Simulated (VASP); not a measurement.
The cell holds one PbTe (rock salt) (110) slab, with vacuum along c, ions free to move until forces fall under 0.03 eV/Å, no reconstruction beyond this cell, dipole correction on. Ionisation potential and electron affinity count from the cell's own band edges, surface states included.

Data:

```
CELL_PARAMETERS angstrom
      4.64411     0.00000     0.00000
      0.00000     6.56776     0.00000
      0.00000     0.00000    24.53842
ATOMIC_POSITIONS crystal
  Te 0.50000 0.00000 0.44983
  Te 0.00000 0.50000 0.35210
  Te 0.50000 0.00000 0.64790
  Te 0.00000 0.50000 0.55017
  Pb 0.00000 0.00000 0.36703
  Pb 0.50000 0.50000 0.43619
  Pb 0.00000 0.00000 0.56381
  Pb 0.50000 0.50000 0.63297
```

Computed with PBE GGA, VASP's PBE PAW potentials (set 64) (plane waves; VASP). Numerical set-up: 400 eV cut-off, 5×3×1 Γ-centred mesh, Gaussian smearing of 0.050 eV, potentials Te Pb_d.

Slab and bulk use different k-meshes, so the surface energy is good to a few per cent at best.

```
Property                   Value
--------------------  ----------
surface energy        0.20 J/m^2
ionisation potential     4.88 eV
electron affinity        3.78 eV
```

The cell is a thin slab with vacuum, built from PbTe (rock salt): (110) face.
